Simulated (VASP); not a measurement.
## TePtSe: single point with PBE+D3(BJ)

The system is TePtSe, a slab with vacuum.

```
Pt Se Te
1.0
     3.84680    0.00000    0.00000
    -1.92340    3.33143    0.00000
     0.00000    0.00000   32.00000
Pt Se Te
1 1 1
Direct
  0.00000 0.00000 0.50131
  0.33333 0.66667 0.54204
  0.66667 0.33333 0.45665
```

The cell was built by a generator and needn't be a form met in nature.

* Program: VASP 6.6.1
* Task: single point
* Functional: PBE
* Dispersion: D3(BJ)
* Potentials or basis: VASP PAW PBE potentials, release 64 (Pt, Se, Te)
* Cutoff: 520 eV
* k mesh: 9 × 9 × 1
* Occupations: gaussian, width 0.02 eV
* Spin: no spin polarisation
* Dipole correction: yes
* Further INCAR settings: ALGO = Fast; EDIFF = 1e-06; NBANDS = 18

```
Largest force              : 0.028 eV/Å
Band gap on the k mesh     : 0.96 eV, indirect (least direct gap 1.28 eV)
Dispersion energy per atom : -0.321 eV
```

Forces on the atoms (eV/Å):
```
Pt   0.000  0.000 -0.021
Se   0.000  0.000 -0.007
Te   0.000  0.000  0.028
```

Levels at points of the mesh, in eV from the valence-band top:
| k point | band 9 | band 10 | band 11 | band 12 | band 13 | band 14 |
| --- | --- | --- | --- | --- | --- | --- |
| (0.00, 0.00, 0.00) | -0.66 | 0.00 | 0.00 | 2.70 | 2.70 | 3.81 |

Wall time 110 s on 1 thread of AMD EPYC 9R14 (Zen 4), with other jobs on the host, peak memory 0.54 GiB.

Caveat: spin-orbit coupling is left out, which moves the levels of the heavy elements. PBE gaps usually lie below the measured ones, often by a third to a half.
